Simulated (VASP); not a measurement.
# VF2 (Fm-3m) in VASP: notebook

Runs on VF2. Level: PBEsol. Tasks: single point.

Program: VASP 6.6.1. These are calculated values, not measurements. Logs are shortened: lines on timing, memory, paths and dates and some standing lists are left out, and cuts for length are marked.

## Step 1: The cell of the first run

Symmetry: Fm-3m, No. 225, cubic system. The conventional cell has a = 5.055 Å, b = 5.055 Å, c = 5.055 Å, α = 90.00°, β = 90.00°, γ = 90.00°. V (site symmetry m-3m) has 8 F at 2.19 Å within 2.9 Å. F (site symmetry -43m) has 4 V at 2.19 Å and 6 F at 2.53 Å within 2.9 Å.

## Step 2: Single point, PBEsol, collinear spin, ferromagnetic start (10.76 Å³/atom)

Input file INCAR:

```
SYSTEM = VF2
  PREC = Accurate
  ENCUT = 520
  EDIFF = 1E-7
  ISMEAR = 0
  SIGMA = 0.05
  LREAL = .False.
  LASPH = .True.
  NELM = 150
  ALGO = Normal
  ISIF = 2
  LWAVE = .False.
  LCHARG = .False.
  ISPIN = 2
  MAGMOM = 2.61 0 0
  LORBIT = 11
  LMAXMIX = 4
  GGA = PS
  NBANDS = 24
```

Input file KPOINTS:

```
Automatic mesh
0
Gamma
  10 10 10
  0 0 0
```

Input file POSCAR:

```
VF2
1.0
    0.0000000000      2.5273601780      2.5273601780
    2.5273601780      0.0000000000      2.5273601780
    2.5273601780      2.5273601780      0.0000000000
V F
1 2
Direct
    0.0000000000      0.0000000000      0.0000000000
    0.2500000000      0.2500000000      0.2500000000
    0.7500000000      0.7500000000      0.7500000000
```

Potentials or basis: VASP PAW PBE potentials, release 64 (V_sv, F).

The run is started by

```console
cat potpaw_PBE.64/V_sv/POTCAR potpaw_PBE.64/F/POTCAR > POTCAR
mpirun -np 1 vasp_std > vasp.out
```

OUTCAR:

```text
SYSTEM = VF2
   PREC = Accurate
   ENCUT = 520
   EDIFF = 1E-7
   ISMEAR = 0
   LREAL = .False.
   LASPH = .True.
   NELM = 150
   ISIF = 2
   ISPIN = 2
   LORBIT = 11
   GGA = PS

 ion  position               nearest neighbor table
   1  0.000  0.000  0.000-   3 2.19   3 2.19   3 2.19   2 2.19   3 2.19   2 2.19   2 2.19   2 2.19

   2  0.250  0.250  0.250-   1 2.19   1 2.19   1 2.19   1 2.19
   3  0.750  0.750  0.750-   1 2.19   1 2.19   1 2.19   1 2.19

  LATTYP: Found a face centered cubic cell.
 ALAT       =     5.0547203560

  Lattice vectors:

 A1 = (   0.0000000000,   2.5273601780,   2.5273601780)
 A2 = (   2.5273601780,   0.0000000000,   2.5273601780)
 A3 = (   2.5273601780,   2.5273601780,   0.0000000000)

Analysis of symmetry for initial positions (statically):
=====================================================================
 Subroutine PRICEL returns:
 Original cell was already a primitive cell.

 Routine SETGRP: Setting up the symmetry group for a
 face centered cubic supercell.

 Subroutine GETGRP returns: Found 48 space group operations
 (whereof 48 operations were pure point group operations)
 out of a pool of 48 trial point group operations.

The static configuration has the point symmetry O_h .

Analysis of symmetry for dynamics (positions and initial velocities):
=====================================================================
 Subroutine PRICEL returns:
 Original cell was already a primitive cell.

 Routine SETGRP: Setting up the symmetry group for a
 face centered cubic supercell.

 Subroutine GETGRP returns: Found 48 space group operations
 (whereof 48 operations were pure point group operations)
 out of a pool of 48 trial point group operations.

The dynamic configuration has the point symmetry O_h .

Analysis of structural, dynamic, and magnetic symmetry:
=====================================================================
 Subroutine PRICEL returns:
 Original cell was already a primitive cell.

 Routine SETGRP: Setting up the symmetry group for a
 face centered cubic supercell.

 Subroutine GETGRP returns: Found 48 space group operations
 (whereof 48 operations were pure point group operations)
 out of a pool of 48 trial point group operations.

The overall configuration has the point symmetry O_h .

 Subroutine INISYM returns: Found 48 space group operations
 (whereof 48 operations are pure point group operations),
 and found     1 'primitive' translations

----------------------------------------------------------------------------------------

                                     Primitive cell

  volume of cell :      32.2873

  direct lattice vectors                    reciprocal lattice vectors
     0.000000000  2.527360178  2.527360178    -0.197834881  0.197834881  0.197834881
     2.527360178  0.000000000  2.527360178     0.197834881 -0.197834881  0.197834881
     2.527360178  2.527360178  0.000000000     0.197834881  0.197834881 -0.197834881

  length of vectors
     3.574227041  3.574227041  3.574227041     0.342660065  0.342660065  0.342660065

  position of ions in fractional coordinates (direct lattice)
     0.000000000  0.000000000  0.000000000
     0.250000000  0.250000000  0.250000000
     0.750000000  0.750000000  0.750000000

  ion indices of the primitive-cell ions
   primitive index   ion index
                 1           1
                 2           2
                 3           3

----------------------------------------------------------------------------------------

 KPOINTS: Automatic mesh

Automatic generation of k-mesh.
 Grid dimensions read from file:
 generate k-points for:   10   10   10

 Generating k-lattice:

  Cartesian coordinates                     Fractional coordinates (reciprocal lattice)
    -0.019783488  0.019783488  0.019783488     0.100000000  0.000000000  0.000000000
     0.019783488 -0.019783488  0.019783488     0.000000000  0.100000000  0.000000000
     0.019783488  0.019783488 -0.019783488     0.000000000  0.000000000  0.100000000

  Length of vectors
     0.034266007  0.034266007  0.034266007

  Shift w.r.t. Gamma in fractional coordinates (k-lattice)
     0.000000000  0.000000000  0.000000000

 Subroutine IBZKPT returns following result:
 ===========================================

 Found     47 irreducible k-points:

 Following reciprocal coordinates:
            Coordinates               Weight
  0.000000  0.000000  0.000000      1.000000
  0.100000  0.000000  0.000000      8.000000
  0.200000  0.000000  0.000000      8.000000
  0.300000  0.000000  0.000000      8.000000
  0.400000  0.000000  0.000000      8.000000
  0.500000  0.000000  0.000000      4.000000
[... 16 lines left out ...]
  0.300000  0.300000  0.000000      6.000000
  0.400000  0.300000  0.000000     24.000000
 [... further k-points ...]
   k-points           NKPTS =     47   k-points in BZ     NKDIM =     47   number of bands    NBANDS=     24
   number of dos      NEDOS =    301   number of ions     NIONS =      3
   total plane-waves  NPLWV =  21952
   dimension x,y,z NGX =    28 NGY =   28 NGZ =   28
   dimension x,y,z NGXF=    56 NGYF=   56 NGZF=   56
   ions per type =               1   2
   NGX,Y,Z   is equivalent  to a cutoff of  13.02, 13.02, 13.02 a.u.
   NGXF,Y,Z  is equivalent  to a cutoff of  26.05, 26.05, 26.05 a.u.
 SYSTEM =  VF2
   PREC   = accura    normal or accurate (medium, high low for compatibility)
   ISTART =      0    job   : 0-new  1-cont  2-samecut
   ICHARG =      2    charge: 1-file 2-atom 10-const
   ISPIN  =      2    spin polarized calculation?
   LNONCOLLINEAR =      F non collinear calculations
   LSORBIT =      F    spin-orbit coupling
   LASPH  =      T    aspherical Exc in radial PAW
   ENCUT  =  520.0 eV  38.22 Ry    6.18 a.u.   6.65  6.65  6.65*2*pi/ulx,y,z
   NELM   =    150;   NELMIN=  2; NELMDL= -5     # of ELM steps
   EDIFF  = 0.1E-06   stopping-criterion for ELM
   LREAL  =      F    real-space projection
   EDIFFG = 0.1E-05   stopping-criterion for IOM
   NSW    =      0    number of steps for IOM
   IBRION =     -1    ionic relax: 0-MD 1-quasi-New 2-CG
   NFREE  =      0    steps in history (QN), initial steepest desc. (CG)
   ISIF   =      2    stress and relaxation
   ISYM   =      2    0-nonsym 1-usesym 2-fastsym
   POTIM  = 0.5000    time-step for ionic-motion
   TEBEG  =    0.0;   TEEND  =   0.0 temperature during run
   PSTRESS=    0.0 pullay stress
   NELECT =      27.0000    total number of electrons
   NUPDOWN=      -1.0000    fix difference up-down
   EMIN   =  10.00;   EMAX   =-10.00  energy-range for DOS
   EFERMI =   0.00;   METHOD = LEGACY
   ISMEAR =     0;   SIGMA  =   0.05  broadening in eV -4-tet -1-fermi 0-gaus
   EFERMI_NEDOS =   21; number of points for ismear=-14 and -15
   IALGO  =     38    algorithm
   IMIX   =      4    mixing-type and parameters
     AMIX     =   0.40;   BMIX     =  1.00
     AMIX_MAG =   1.60;   BMIX_MAG =  1.00
  volume/ion in A,a.u.               =      10.76        72.63
  Fermi-wavevector in a.u.,A,eV,Ry     =   1.542360  2.914637 32.366530  2.378873
  Thomas-Fermi vector in A             =   2.648175
   LORBIT       =     11    0 simple, 1 ext, 2 COOP (PROOUT), +10 PAW based schemes
   GGA     = PS    functional components
   LHFCALC =     F    Hartree Fock is set to
   AEXX    =    0.0000 exact exchange contribution
   IVDW    =     0    specifies the selected vdW correction
   LEPSILON=     F    determine dielectric tensor
   LRPA    =     F    only Hartree local field effects (RPA)
 spin polarized calculation
 Gauss-broadening in eV      SIGMA  =   0.05
  energy-cutoff  :      520.00
  volume of cell :       32.29
 maximum number of plane-waves:       893
   NGX = 13   NGY = 13   NGZ = 13

 number of electron      26.9999986 magnetization       3.0000011

 Free energy of the ion-electron system (eV)
  ---------------------------------------------------
  ext. energy  EPLUGINS =         0.00000000
  ---------------------------------------------------
  free energy    TOTEN  =       -19.99680796 eV

  energy without entropy =      -19.99381293  energy(sigma->0) =      -19.99531044

 E-fermi :   7.5404     XC(G=0): -11.3664

 val. band max:        7.5340943268   @ k =  -0.2000   0.3000   0.1000
 cond. band min:       7.5439909184   @ k =   0.4000   0.2000   0.1000
 fundamental gap:      0.0098965916
 Fermi energy:         7.5403553625

 spin component 1

 k-point     1 :       0.0000    0.0000    0.0000
  band No.  band energies     occupation
      1     -58.1638      1.00000
      2     -32.1597      1.00000
      3     -32.1597      1.00000
      4     -32.1597      1.00000
      5     -19.7795      1.00000
      6     -18.1786      1.00000
[... 16 lines left out ...]
     23      24.1194      0.00000
     24      24.1194      0.00000
[... 598 lines left out ...]
      2     -32.2384      1.00000
      3     -32.1825      1.00000
      4     -32.1790      1.00000
      5     -19.1385      1.00000
      6     -18.6347      1.00000
[... 16 lines left out ...]
     23      24.1718      0.00000
     24      25.1404      0.00000

 [... further k-points ...]

 spin component 2

 k-point     1 :       0.0000    0.0000    0.0000
  band No.  band energies     occupation
      1     -55.4407      1.00000
      2     -29.4603      1.00000
      3     -29.4603      1.00000
      4     -29.4603      1.00000
      5     -19.7218      1.00000
      6     -18.1812      1.00000
[... 16 lines left out ...]
     23      25.2324      0.00000
     24      25.2324      0.00000
[... 598 lines left out ...]
      2     -29.5675      1.00000
      3     -29.4882      1.00000
      4     -29.4834      1.00000
      5     -19.0771      1.00000
      6     -18.6180      1.00000
[... 16 lines left out ...]
     23      24.8513      0.00000
     24      25.7689      0.00000

 [... further k-points ...]
[... 5 lines left out ...]
  --------------------------------------------------------------------------------------
  -------------------------------------------------------------------------------------
  Total        0.5625345      0.5625345      0.5625345      0.0000000      0.0000000      0.0000000
  in kB       27.9144040     27.9144040     27.9144040      0.0000000      0.0000000      0.0000000
  external PRESSURE =      27.9144040 kB  Pullay stress =       0.0000000 kB

 VOLUME and BASIS-vectors are now :
 -----------------------------------------------------------------------------
  energy-cutoff  :      520.00
  volume of cell :       32.29
      direct lattice vectors                 reciprocal lattice vectors
     0.000000000  2.527360178  2.527360178    -0.197834881  0.197834881  0.197834881
     2.527360178  0.000000000  2.527360178     0.197834881 -0.197834881  0.197834881
     2.527360178  2.527360178  0.000000000     0.197834881  0.197834881 -0.197834881

 POSITION                                       TOTAL-FORCE (eV/Angst)
 -----------------------------------------------------------------------------------
      0.00000      0.00000      0.00000        -0.000000      0.000000      0.000000
      1.26368      1.26368      1.26368         0.000000      0.000000     -0.000000
      3.79104      3.79104      3.79104        -0.000000     -0.000000      0.000000
 -----------------------------------------------------------------------------------
    total drift:                                0.000000      0.000000      0.000000

  FREE ENERGIE OF THE ION-ELECTRON SYSTEM (eV)
  ---------------------------------------------------
  free  energy   TOTEN  =       -19.9968079595 eV

  energy  without entropy=      -19.9938129300  energy(sigma->0) =      -19.99531044

 total charge

# of ion       s       p       d       tot
------------------------------------------
    1        2.118   6.092   3.096  11.307
    2        1.741   4.354   0.000   6.095
    3        1.741   4.354   0.000   6.095
--------------------------------------------------
tot          5.600  14.800   3.096  23.497

 magnetization (x)

# of ion       s       p       d       tot
------------------------------------------
    1        0.016   0.015   2.696   2.728
    2        0.009  -0.019   0.000  -0.009
    3        0.009  -0.019   0.000  -0.009
--------------------------------------------------
tot          0.035  -0.022   2.696   2.709
```

Run time: 37 s. Hardware: 1 thread of Intel Xeon 6975P-C (Granite Rapids), shared host; peak memory 0.2 GiB.

Results:

```yaml
Free_energy: -19.9968 eV
Pressure: 2.8 GPa
Band_gap_on_the_k_mesh: zero (filled and empty bands overlap)
Net_moment: 3.00 μB per cell
Site_moments: V +2.73; F -0.01 μB
Valence_electrons_inside_the_program's_atomic_spheres: V 11.31; F 6.09
```

Caveat: the PAW data sets were made with another functional, which shifts forces and pressure a little; semilocal functionals often make such compounds metallic where correlation or magnetic order opens a gap, which also shifts bond lengths.

## Step 3: Single point, PBEsol, collinear spin, ferromagnetic start

This run uses another cell than the first one, of 10.98 Å³/atom.

Input file INCAR:

```
SYSTEM = VF2
ALGO = Normal ; EDIFF = 1E-7
ENCUT = 520 ; GGA = PS
ISIF = 2 ; ISMEAR = 0
ISPIN = 2 ; LASPH = .TRUE.
LCHARG = .TRUE. ; LELF = .TRUE.
LMAXMIX = 4 ; LORBIT = 11
LREAL = .FALSE. ; LVHAR = .TRUE.
LWAVE = .FALSE. ; MAGMOM = 2.61 0 0
NBANDS = 24 ; NELM = 150
PREC = Accurate ; SIGMA = 0.05
```

Input file KPOINTS:

```
k-points
0
G
  10 10 10
  0 0 0
```

Input file POSCAR:

```
VF2
1.0
    0.0000000000      2.5444374540      2.5444374540
    2.5444374540      0.0000000000      2.5444374540
    2.5444374540      2.5444374540      0.0000000000
V F
1 2
Direct
    0.0000000000      0.0000000000      0.0000000000
    0.2500000000      0.2500000000      0.2500000000
    0.7500000000      0.7500000000      0.7500000000
```

Potentials or basis: VASP PAW PBE potentials, release 64 (V_sv, F).

The run is started by

```console
cat potpaw_PBE.64/V_sv/POTCAR potpaw_PBE.64/F/POTCAR > POTCAR
mpirun -np 1 vasp_std > vasp.out
```

It took 38 s on 1 thread of Intel Xeon 6975P-C (Granite Rapids), shared host; peak memory 0.2 GiB.

The run converged. Its results:

- Free energy: -20.0045 eV
- Pressure: 0.1 GPa
- Band gap on the k mesh: zero (filled and empty bands overlap)
- Net moment: 3.00 μB per cell
- Site moments: V +2.73; F -0.01 μB
- Valence electrons inside the program's atomic spheres: V 11.28; F 6.09

Levels at points of the mesh, in eV from the Fermi level:
Spin up:
| k point | band 12 | band 13 | band 14 | band 15 | band 16 | band 17 | band 18 | band 19 |
| --- | --- | --- | --- | --- | --- | --- | --- | --- |
| (0.00, 0.00, 0.00) | -6.84 | -1.47 | -1.47 | 0.18 | 0.94 | 0.94 | 0.94 | 9.61 |
| (0.50, 0.00, 0.00) | -7.82 | -1.23 | -1.23 | -0.43 | 0.61 | 0.61 | 4.48 | 6.07 |
| (0.50, 0.50, 0.00) | -6.34 | -1.47 | -0.99 | -0.58 | 0.23 | 0.23 | 6.55 | 7.32 |
Spin down:
| k point | band 9 | band 10 | band 11 | band 12 | band 13 | band 14 | band 15 | band 16 |
| --- | --- | --- | --- | --- | --- | --- | --- | --- |
| (0.00, 0.00, 0.00) | -9.17 | -6.81 | -6.81 | -6.81 | 1.18 | 1.51 | 1.51 | 2.94 |
| (0.50, 0.00, 0.00) | -8.30 | -8.26 | -7.74 | -7.74 | 1.70 | 1.70 | 1.71 | 2.67 |
| (0.50, 0.50, 0.00) | -8.98 | -6.88 | -6.88 | -6.34 | 1.11 | 1.52 | 2.16 | 2.33 |

Caveat: the PAW data sets were made with another functional, which shifts forces and pressure a little; semilocal functionals often make such compounds metallic where correlation or magnetic order opens a gap, which also shifts bond lengths.

## Step 4: Single point, PBEsol, collinear spin, ferromagnetic start (11.20 Å³/atom)

This run uses another cell than the first one, of 11.20 Å³/atom.

Input file INCAR:

```
SYSTEM = VF2
  PREC = Accurate
  ENCUT = 520
  EDIFF = 1E-6
  ISMEAR = 0
  SIGMA = 0.05
  LREAL = .FALSE.
  LASPH = .TRUE.
  NELM = 150
  ALGO = Normal
  ISIF = 2
  LWAVE = .FALSE.
  LCHARG = .TRUE.
  ISPIN = 2
  MAGMOM = 2.61 0 0
  LORBIT = 11
  LMAXMIX = 4
  GGA = PS
  LELF = .TRUE.
  LVHAR = .TRUE.
  NBANDS = 24
```

Input file KPOINTS:

```
Automatic mesh
0
G
  10 10 10
  0 0 0
```

Input file POSCAR:

```
VF2
1.0
    0.0000000000      2.5612885243      2.5612885243
    2.5612885243      0.0000000000      2.5612885243
    2.5612885243      2.5612885243      0.0000000000
V F
1 2
Direct
    0.0000000000      0.0000000000      0.0000000000
    0.2500000000      0.2500000000      0.2500000000
    0.7500000000      0.7500000000      0.7500000000
```

The run is started by

```console
cat potpaw_PBE.64/V_sv/POTCAR potpaw_PBE.64/F/POTCAR > POTCAR
mpirun -np 1 vasp_std > vasp.out
```

Run time: 35 s. Hardware: 1 thread of Intel Xeon 6975P-C (Granite Rapids), shared host; peak memory 0.2 GiB.

The run converged. Its results:

```yaml
Free_energy: -20.0016 eV
Pressure: -2.3 GPa
Band_gap_on_the_k_mesh: zero (filled and empty bands overlap)
Net_moment: 3.00 μB per cell
Site_moments: V +2.73; F -0.01 μB
Valence_electrons_inside_the_program's_atomic_spheres: V 11.26; F 6.08
```

Levels at points of the mesh, in eV from the Fermi level:
Spin up:
```
           k point  band 11  band 12  band 13  band 14  band 15  band 16  band 17  band 18  band 19  band 20
(0.00, 0.00, 0.00)    -6.71    -6.71    -1.42    -1.42     0.17     0.91     0.91     0.91     9.57     9.57
(0.50, 0.00, 0.00)    -7.67    -7.67    -1.20    -1.20    -0.42     0.59     0.59     4.50     5.94    12.51
(0.50, 0.50, 0.00)    -6.88    -6.23    -1.42    -0.96    -0.57     0.23     0.23     6.47     7.27     7.85
```
Spin down:
```csv
k point,band 9,band 10,band 11,band 12,band 13,band 14,band 15,band 16
"(0.00, 0.00, 0.00)",-8.98,-6.68,-6.68,-6.68,1.16,1.56,1.56,2.92
"(0.50, 0.00, 0.00)",-8.15,-8.10,-7.59,-7.59,1.72,1.75,1.75,2.66
"(0.50, 0.50, 0.00)",-8.80,-6.75,-6.75,-6.23,1.17,1.53,2.19,2.33
```

Caveat: the PAW data sets were made with another functional, which shifts forces and pressure a little; semilocal functionals often make such compounds metallic where correlation or magnetic order opens a gap, which also shifts bond lengths. With open d or f shells a metallic result of PBEsol can be an artefact of self-interaction; +U or a hybrid may open a gap.

## Step 5: Overview

```csv
cell,gap on the mesh (eV),pressure (GPa),moment (μB)
"a = 3.574 Å, angles 60.0°, 3 atoms",none,2.8,3.00
"a = 3.598 Å, angles 60.0°, 3 atoms",none,0.1,3.00
"a = 3.622 Å, angles 60.0°, 3 atoms",none,-2.3,3.00
```

Alike in all rows: task single point; level PBEsol; potentials or basis VASP PAW PBE potentials, release 64 (V_sv, F); spin collinear, ferromagnetic start; k mesh 10 × 10 × 10; cutoff (eV) 520; smearing gaussian 0.05 eV.

Caveats: the PAW data sets were made with another functional, which shifts forces and pressure a little; semilocal functionals often make such compounds metallic where correlation or magnetic order opens a gap, which also shifts bond lengths.

Total energies depend on the potentials used, so only differences within one code and one set of settings carry meaning.
